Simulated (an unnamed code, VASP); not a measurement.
# CdTe in two plane-wave programs, part 2 of 2

Aim: how closely do two programs agree when they are given the same cell, functional and k mesh? The cell is taken from a series of runs on this material, whose earlier steps may have relaxed, scaled, displaced or heated it; both programs get it as it stands.

VASP 6.6.1 and the unnamed code.

So far. Step 2 (VASP: single point, HSE06): The k-mesh is coarse for exact exchange; levels may shift by about 0.1 eV on a finer one.

### 3. The unnamed code: single point, HSE06

Level of this step: the unnamed code beside VASP: Kohn-Sham DFT, plane waves, HSE06 (unnamed code).

The unnamed code runs on its PAW soft_1 files.

The same cell, functional, mesh and smearing now go to the unnamed code.

Contents of input.yaml:

```yaml
crystal:
  lattice:
    - [0.0, 3.1785955321, 3.1785955321]
    - [3.1785955321, 0.0, 3.1785955321]
    - [3.1785955321, 3.1785955321, 0.0]
  atoms:
    - { symbol: Te, position: [0.75, 0.75, 0.75] }
    - { symbol: Cd, position: [0.0, 0.0, 0.0] }
kpoints:
  mp_grid: { grid: [5, 5, 5] }
scf:
  occupations: { method: fermi_dirac, width: 0.02 }
hamiltonian:
  xc: hse06
  pseudopotentials: { kind: paw, paw: { folder: soft_1 } }
basis:
  ecutwfc: 600
output:
  forces: true
  stress: true
  write_density: true
  write_potential: true
  elf: true
  volumetric_format: npy
```

On the command line:

```bash
> dft run input.yaml --threads 8 --pin off --max-ram 18432MiB --backend cpu --events-out ev --progress --plain --runs-dir out
```

Numbers of over 12 decimals in the logs are rounded to 6 here.

The log of the run:

```text
Warning: output.stress: scf.convergence.dr2_threshold = 1e-7 eV (the SCF's general default) is looser than the 2e-10 eV advised for a printed stress (1e-10 eV for each atom of the cell: 2). What an SCF threshold leaves in a stress goes as its square root, and in the free energy as the threshold itself, and one threshold admits the most on a small cell: [figures from the program's tests cut] Set scf.convergence.dr2_threshold to 2e-10 eV or tighter. The threshold is an SCF's pass mark: one that does not reach it within its budget of iterations ends unconverged, or closes short of it on a stop that the run arms, and scf.convergence.dr2_threshold's page says what that costs each kind of run
Warning: output.stress: scf.exx.energy_threshold = 1e-6 eV is looser than the 2e-8 eV advised for a stress under a hybrid functional (1e-8 eV for each atom of the cell: 2). Every SCF of the exchange loop can meet its threshold on dr2 while the loop round them stops early: no threshold on dr2 bounds what that leaves in the stress. Set scf.exx.energy_threshold to 2e-8 eV or tighter. The threshold is the loop's pass mark: a loop that does not reach it within its budget of cycles ends unconverged, and scf.exx.energy_threshold's page has the law
Engine: dft, aarch64-unknown-linux-gnu
Pseudopotentials: kind: paw
Pseudopotential: Te, paw, valence charge 16, recommended cutoff 420 eV (normal), soft_1/Te.paw
Pseudopotential: Cd, paw, valence charge 20, recommended cutoff 420 eV (normal), soft_1/Cd.paw
Functional definition: HSE06
  parameter a = 0.25
  parameter omega = 0.11/bohr
  exchange = pbe_x - a*pbe_x_sr(omega) + a*exact_x_sr(omega)
  correlation = pbe_c
Crystal: 2 atoms, lattice volume = 64.230 Å³
Basis set: ecut = 600 eV, 2109 PW (Γ), exchange–correlation on 72×72×72 points (8 copies of the dense FFT grid, shifted against one another)
Bands: 22, of which v1, the nominal top of the filled ones, is band 18 counted from 1 (17 counted from 0)
Symmetry: 24 space group operations
Space group: F-43m (ITA 216), of the structure as read, at distance tolerance 4.0e-5 Å
k-points: 10 of 125 (time reversal used)
Non-local potential: Te, projectors of the file, l = 0: 2, l = 1: 2, l = 2: 2, l = 3: 1
Non-local potential: Cd, projectors of the file, l = 0: 3, l = 1: 2, l = 2: 2, l = 3: 1
PAW form: soft (Blöchl's): semilocal exchange-correlation on the pseudo side does not see the compensation charge
PAW frozen core: Te, regenerated for the run's functional, and the local potential with it (the file was generated under x = pbe(κ = 0.804, μ = 0.219515), c = pbe(β = 0.066725))
PAW frozen core: Cd, regenerated for the run's functional, and the local potential with it (the file was generated under x = pbe(κ = 0.804, μ = 0.219515), c = pbe(β = 0.066725))
PAW one-centre angular grid: Te, 590 points (default); XC on 64 Gauss nodes
PAW one-centre angular grid: Cd, 590 points (default); XC on 64 Gauss nodes
Initial density: superposition of atomic densities (chi_scale 0.1, normalization cell, long waves kept (reshape's long-wave potential 0.00 eV rms))
Initial wavefunctions: pseudopotential atomic-orbital guess
Functional: x = pbe(κ = 0.804, μ = 0.219515), c = pbe(β = 0.066725), warm-up for x = pbe(κ = 0.804, μ = 0.219515) + 0.25 (exact − pbe) at short range (hse, ω = 0.207870 Å⁻¹), c = pbe(β = 0.066725); HSE06 as pw.x's `hse` composes it (authors' and Libxc's form: `xc: wpbeh`)
iter 1 solved again at ethr=5.47e-4 eV; its pass at ethr=1.00e-1 eV (dr2=1.97e-1 eV) is discarded
SCF iter   1: F=—  HF=-15235.372001 eV  |F-HF|=—  |Δ(HF+E_count)|=         —  Δρ=2.10e-2  dr2=1.94e-1  ethr=5.47e-4  ⟨swp⟩=5.3  Hψ=1278  notcnv=0
preconditioner: auto → none  [insulator: Δε(μ)=0.854 eV  Ē_g=11.827 eV  σ=0.020 eV  W_gap=1.00  n_scr=14 (ndim 8)  ℏωp=19.7 eV  f_vac=0.135  D(μ)=0.00/eV (n_scr^D=0)]
SCF iter   2: F=—  HF=-15235.353422 eV  |F-HF|=—  |Δ(HF+E_count)|=   1.86e-2  Δρ=9.22e-3  dr2=4.23e-2  ethr=5.40e-4  ⟨swp⟩=3.0  Hψ=553  notcnv=0
SCF iter   3: F=—  HF=-15235.359138 eV  |F-HF|=—  |Δ(HF+E_count)|=   5.72e-3  Δρ=4.33e-3  dr2=8.02e-3  ethr=1.17e-4  ⟨swp⟩=3.0  Hψ=558  notcnv=0
iter 4 solved again at ethr=3.06e-7 eV; its pass at ethr=2.23e-5 eV (dr2=1.10e-4 eV) is discarded
SCF iter   4: F=—  HF=-15235.359097 eV  |F-HF|=—  |Δ(HF+E_count)|=   4.09e-5  Δρ=6.64e-4  dr2=1.10e-4  ethr=3.06e-7  ⟨swp⟩=4.0  Hψ=1048  notcnv=0
SCF iter   5: F=-15235.359162 eV  HF=-15235.359161 eV  |F-HF|=1.15e-6  |Δ(HF+E_count)|=   6.38e-5  Δρ=1.67e-4  dr2=9.46e-6  ethr=3.04e-7  ⟨swp⟩=3.0  Hψ=478  notcnv=0
SCF 1 stopped early in 5 iterations: F = -15235.359162 eV  dr2 = 9.46e-6
  greatest PAW one-centre occupation: 1.000 electrons in one spin orbital (limit 2), on the Cd atom at site 1 (counted from 0), in its partial waves of l = 0
Initial density: handed on by an earlier stage of this run
Initial wavefunctions: those handed on with the density
Functional: x = pbe(κ = 0.804, μ = 0.219515) + 0.25 (exact − pbe) at short range (hse, ω = 0.207870 Å⁻¹), c = pbe(β = 0.066725); HSE06 as pw.x's `hse` composes it (authors' and Libxc's form: `xc: wpbeh`)
Exchange kernel: α = 0.2500, screened, ω = 0.2079 Å⁻¹, Wigner–Seitz truncation, v(0) = 1046.1950 eV·Å³, q-mesh 5×5×5, nearest image of the exchange supercell L = 22.48 Å, pair-density grid 20×20×20, without the augmentation charges, whose exchange is taken in its separable form by FFT convolution over the k-point mesh (sized by the pseudopotential files, 30×30×30 at the most), smooth part of the exact exchange by density-matrix convolution
Frozen-core exchange: fock
SCF iter   1: F=—  HF=-15243.708188 eV  |F-HF|=—  |Δ(HF+E_count)|=         —  Δρ=6.14e-3  dr2=1.76e-2  ethr=2.63e-7  ⟨swp⟩=7.8  Hψ=1105  notcnv=0
preconditioner: auto → none  [insulator: Δε(μ)=1.773 eV  Ē_g=13.505 eV  σ=0.020 eV  W_gap=1.00  n_scr=14 (ndim 8)  ℏωp=19.7 eV  f_vac=0.172  D(μ)=0.00/eV (n_scr^D=0)]
SCF iter   2: F=—  HF=-15243.703436 eV  |F-HF|=—  |Δ(HF+E_count)|=   4.75e-3  Δρ=1.76e-3  dr2=1.49e-3  ethr=2.63e-7  ⟨swp⟩=4.0  Hψ=765  notcnv=0
SCF iter   3: F=—  HF=-15243.710654 eV  |F-HF|=—  |Δ(HF+E_count)|=   7.22e-3  Δρ=1.19e-3  dr2=5.69e-4  ethr=2.63e-7  ⟨swp⟩=4.1  Hψ=755  notcnv=0
SCF iter   4: F=—  HF=-15243.710545 eV  |F-HF|=—  |Δ(HF+E_count)|=   1.08e-4  Δρ=1.75e-4  dr2=2.61e-5  ethr=2.63e-7  ⟨swp⟩=4.0  Hψ=561  notcnv=0
SCF iter   5: F=-15243.710665 eV  HF=-15243.710668 eV  |F-HF|=3.40e-6  |Δ(HF+E_count)|=   1.23e-4  Δρ=1.04e-4  dr2=6.62e-6  ethr=2.91e-8  ⟨swp⟩=4.1  Hψ=611  notcnv=0
SCF 2 stopped early in 5 iterations: F = -15243.710665 eV  dr2 = 6.62e-6
  greatest PAW one-centre occupation: 1.002 electrons in one spin orbital (limit 2), on the Cd atom at site 1 (counted from 0), in its partial waves of l = 0
hybrid outer 1: dexx = +8.394e-3 eV, tail = 5.23e-5 eV
Exchange kernel: α = 0.2500, screened, ω = 0.2079 Å⁻¹, Wigner–Seitz truncation, v(0) = 1046.1950 eV·Å³, q-mesh 5×5×5, nearest image of the exchange supercell L = 22.48 Å, pair-density grid 20×20×20, without the augmentation charges, whose exchange is taken in its separable form by FFT convolution over the k-point mesh (sized by the pseudopotential files, 30×30×30 at the most), smooth part of the exact exchange by density-matrix convolution
Frozen-core exchange: fock
SCF iter   1: F=—  HF=-15243.710663 eV  |F-HF|=—  |Δ(HF+E_count)|=         —  Δρ=3.62e-5  dr2=4.14e-7  ethr=7.27e-7  ⟨swp⟩=4.3  Hψ=510  notcnv=0
preconditioner: auto → none  [insulator: Δε(μ)=1.835 eV  Ē_g=13.441 eV  σ=0.020 eV  W_gap=1.00  n_scr=14 (ndim 8)  ℏωp=19.7 eV  f_vac=0.172  D(μ)=0.00/eV (n_scr^D=0)]
SCF iter   2: F=—  HF=-15243.710663 eV  |F-HF|=—  |Δ(HF+E_count)|=   7.81e-7  Δρ=1.77e-5  dr2=1.67e-7  ethr=1.00e-9  ⟨swp⟩=4.2  Hψ=714  notcnv=0
SCF iter   3: F=—  HF=-15243.710663 eV  |F-HF|=—  |Δ(HF+E_count)|=   2.22e-8  Δρ=6.97e-6  dr2=1.43e-8  ethr=3.95e-10  ⟨swp⟩=3.0  Hψ=450  notcnv=0
SCF iter   4: F=-15243.710663 eV  HF=-15243.710663 eV  |F-HF|=2.18e-11  |Δ(HF+E_count)|=   3.31e-9  Δρ=6.92e-7  dr2=2.03e-9  ethr=3.48e-11  ⟨swp⟩=3.4  Hψ=517  notcnv=0
SCF 3 converged in 4 iterations: F = -15243.710663 eV  dr2 = 2.03e-9
  Residual-converged pass: ⟨swp⟩=3.0  Hψ=495  notcnv=0  max |occ|·‖R‖ = 2.4e-6 eV (tolerance 2.4e-6 eV)  dr2=2.05e-9  dr2_onsite=3.60e-11  max |Δocc| = 0.0e0
hybrid outer 2: dexx = +4.627e-7 eV, tail = 2.00e-8 eV, Δε = 4.29e-3 eV (about 1.25e-4 eV left of the loop's levels)
hybrid SCF converged: 2 outer / 9 inner (+5 warm-up), last move |dexx| = 4.63e-7 eV, tail = 2.00e-8 eV
Stability not checked: this state was not tested for a lower state beside it, because the functional holds exact exchange (a hybrid, or Hartree-Fock), whose exchange loop this test does not read (fock_operator; see scf.lower_state_search)
Free energy (F): -15243.710663 eV
Frozen-core exchange: fock
Harris-Foulkes:  -15243.710663 eV  (|F-HF|=2.18e-11)
Internal energy: -15243.710663 eV  (E = F + TS)
E sigma→0 (E₀):  -15243.710663 eV
Fermi energy:    8.742124 eV
--- Per-component energies (eV) ---
  E_band       = -855.437449
  E_kinetic    = 615.236736
  E_local      = -5684.057281  (includes V_loc(G=0)·N_el)
  E_nonlocal   = 184.527975
  E_hartree    = 2690.498525
  E_xc         = -224.052417
  E_vxc        = -237.940124  (∫ρ·V_xc dr)
  E_exx        = -133.679570  (= α·E_x^exact, valence–valence)
  E_paw        = -8703.804647  (= ΣΔE_a)
  E_vpaw       = -846.843889  (= ΣTr[D̂ρ^β])
  E_aug_tail   = -0.000051  (compensation charges beyond the density's cutoff)
  E_ewald      = -3987.597214
  E_core_change = -0.782710  (= ΣΔE_core)
  E_smearing   = -0.000000  (= −TS)
  E_closure    = -0.000009  (closes the sum)
  Σ components = -15243.710663   (vs F -15243.710663, Δ=0.00e0)
--- Forces (eV/Å), atoms counted from 1 ---
  atom   1  Te     0.00000000     0.00000000    -0.00000000
  atom   2  Cd    -0.00000000     0.00000000     0.00000000
  max |Σ_I F_I| component: 1.97e-17 eV/Å
--- Stress (GPa, compression-positive) ---
        4.785751      -0.000000      -0.000000
       -0.000000       4.785751       0.000000
       -0.000000       0.000000       4.785751
  P = ⅓ Tr σ = 4.7858 GPa (47.858 kbar)
--- Band table (eV; the first three rows and the last of 10) ---
  k-point 0: bands = [... 14 lower, -1.7023, 7.8140, 7.8140, 7.8140, 9.6483, 13.2399]
  k-point 1: bands = [... 14 lower, -1.7040, 5.4896, 7.4477, 7.4477, 10.7483, 13.6746]
  k-point 2: bands = [... 14 lower, -1.3411, 3.1090, 6.9628, 6.9628, 10.5807, 13.8818]
  k-point 9: bands = [... 14 lower, -1.0042, 3.1822, 5.0274, 5.7650, 12.7772, 12.9836]
  guard bands above this table: 2 of the run's 22 bands. The solve was not asked for them (output.publish_guard_bands: true or output.eigenvalues: true publishes all)
```

Together with a second run for the bands (not shown), it took 4.6 min on 8 threads of Arm Neoverse V1, shared host.

The run ends at a pressure of 4.79 GPa.

### 4. Differences

Known differences besides the potentials themselves: exact exchange at q = 0 is treated differently, which shows on coarse meshes; VASP keeps PBE cores, the unnamed code makes them for the functional; the data sets hold 36 valence electrons in the unnamed code (on its PAW soft_1 files) and 18 in VASP; the cutoff is 600 eV in the unnamed code and 400 eV in VASP; VASP takes a coarser grid for exact exchange (PRECFOCK = Fast). Total energies have different zeros and are not compared.

The two programs side by side:

| quantity | unnamed code | VASP | difference |
| --- | --- | --- | --- |
| pressure (GPa) | 4.79 | 4.41 | +0.37 |
| gap on the k mesh (eV) | 1.834 | 1.740 | +0.094 |

A gap on the mesh is an upper bound, since the band edges may lie between its points.

### 5. Results

```json
{
  "difference in gap on the k mesh (single point, HSE06)": "0.094 eV"
}
```

What this shows: The difference in gap on the k mesh is 0.094 eV (single point, HSE06), beyond the 0.08 eV picked in this series as the mark of a large difference. The data sets hold unlike numbers of valence electrons (36 in the unnamed code and 18 in VASP), so part of the differences may come from the potentials. What causes the difference of the single point, HSE06 pair stays open here. Such differences can come from data sets, numerical settings and the points named under the comparisons, not from the functional's error against experiment.

[Lines on the potential files, build, host, timing and source positions are cut from VASP's logs without a mark.]

[Logs are printed without paths, hosts, clocks, repeated set-up lines and the standing remarks that a program may print on its own settings, such as how far it seeks lower states.]

[Hosts, paths, dates, database ids (printed as entryN), source tags and the programs' standing remarks are cut or masked in the printed files.]

[VASP runs that did not converge can be left out without a line of their own.]
